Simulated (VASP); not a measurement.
These are PBE GGA, VASP's PBE PAW potentials (set 64) (plane waves; VASP) values and carry that method's errors.

A VASP calculation is set up with these files.

INCAR:
```
# general
SYSTEM =ZrS2
PREC   =Accurate
ENCUT  =150
LREAL  =.False.   # projection in real space or not
LASPH  =.True.   # aspherical one-centre terms

# electronic loop
EDIFF  =1E-6
NELM   =100   # most electronic steps
ALGO   =Normal   # blocked Davidson
LMAXMIX=4   # l cut-off of mixed one-centre charges

# smearing
ISMEAR =0   # Gaussian
SIGMA  =0.05

# functional
GGA    =PE   # PBE

# ions
ISIF   =2

# output
LWAVE  =.False.
LCHARG =.False.
```

File POSCAR:
```
ZrS2
1
    1.8666000000    -3.2330460000     0.0000000000
    1.8666000000     3.2330460000     0.0000000000
    0.0000000000     0.0000000000     5.9364000000
Zr S
1 2
Direct
  0.0000000000   0.0000000000   0.0000000000
  0.3333330000   0.6666670000   0.2500000000
  0.6666670000   0.3333330000   0.7500000000
```

KPOINTS:
```
K-points
0
gamma
6 6 4
```

POTCAR, in this order: Zr_sv S (PBE.64 set). Program: vasp_std.

The run wrote:

**OSZICAR**
```
       N       E                     dE             d eps       ncg     rms          rms(c)
DAV:   1     0.379953617254E+02    0.37995E+02   -0.65790E+03  1024   0.551E+02
DAV:   2    -0.216959748477E+02   -0.59691E+02   -0.59156E+02  1080   0.154E+02
DAV:   3    -0.232714638691E+02   -0.15755E+01   -0.15741E+01  1088   0.238E+01
DAV:   4    -0.232852576196E+02   -0.13794E-01   -0.13793E-01  1072   0.209E+00
DAV:   5    -0.232857216708E+02   -0.46405E-03   -0.46405E-03  1152   0.243E-01    0.330E+01
DAV:   6    -0.206980214297E+02    0.25877E+01   -0.95918E+00   944   0.167E+01    0.209E+01
DAV:   7    -0.205617777745E+02    0.13624E+00   -0.10858E+00   984   0.698E+00    0.490E+00
DAV:   8    -0.205754024826E+02   -0.13625E-01   -0.72632E-02   976   0.156E+00    0.137E+00
DAV:   9    -0.205746844953E+02    0.71799E-03   -0.66063E-03  1032   0.483E-01    0.721E-01
DAV:  10    -0.205748016686E+02   -0.11717E-03   -0.34393E-03   952   0.366E-01    0.139E-01
DAV:  11    -0.205748574534E+02   -0.55785E-04   -0.38497E-04   976   0.994E-02    0.977E-02
DAV:  12    -0.205748557948E+02    0.16586E-05   -0.30138E-05  1056   0.276E-02    0.410E-02
DAV:  13    -0.205748600257E+02   -0.42309E-05   -0.88447E-06   936   0.179E-02    0.716E-03
DAV:  14    -0.205748598814E+02    0.14428E-06   -0.67033E-07   584   0.417E-03
   1 F= -.20574860E+02 E0= -.20574860E+02  d E =-.180162E-25
```

File OUTCAR:
```
------------------------ aborting loop because EDIFF is reached ----------------------------------------
  FORCE on cell =-STRESS in cart. coord.  units (eV):
  Direction    XX          YY          ZZ          XY          YZ          ZX
  --------------------------------------------------------------------------------------
  Total      -28.3611934    -28.3611928    -27.9148219     -0.0000000      0.0000000      0.0000000
  in kB     -634.1891196   -634.1891049   -624.2077352     -0.0000000      0.0000000      0.0000000
  external PRESSURE =    -630.8619866 kB  Pullay stress =       0.0000000 kB
  volume of cell :       71.65
      direct lattice vectors                 reciprocal lattice vectors
     1.866600000 -3.233046000  0.000000000     0.267866710 -0.154652919  0.000000000
     1.866600000  3.233046000  0.000000000     0.267866710  0.154652919  0.000000000
     0.000000000  0.000000000  5.936400000     0.000000000  0.000000000  0.168452261
 POSITION                                       TOTAL-FORCE (eV/Angst)
 -----------------------------------------------------------------------------------
      0.00000      0.00000      0.00000         0.000000     -0.000000      0.000000
      1.86660      1.07768      1.48410        -0.000000      0.000000     -1.054672
      1.86660     -1.07768      4.45230         0.000000     -0.000000      1.054672
 -----------------------------------------------------------------------------------
    total drift:                               -0.000000     -0.000000      0.000000
  FREE ENERGIE OF THE ION-ELECTRON SYSTEM (eV)
  ---------------------------------------------------
  free  energy   TOTEN  =       -20.5748598814 eV

  energy  without entropy=      -20.5748598814  energy(sigma->0) =      -20.57485988
```
(Selected blocks of OUTCAR.)

At this cut-off the stress carries a Pulay error, which pulls relaxed volumes low.

The compound is ZrS2 in the 1T layered structure. The cell was not relaxed at this level. The run is one of a series of settings (ENCUT = 150 against the base run), some of them coarse on purpose.
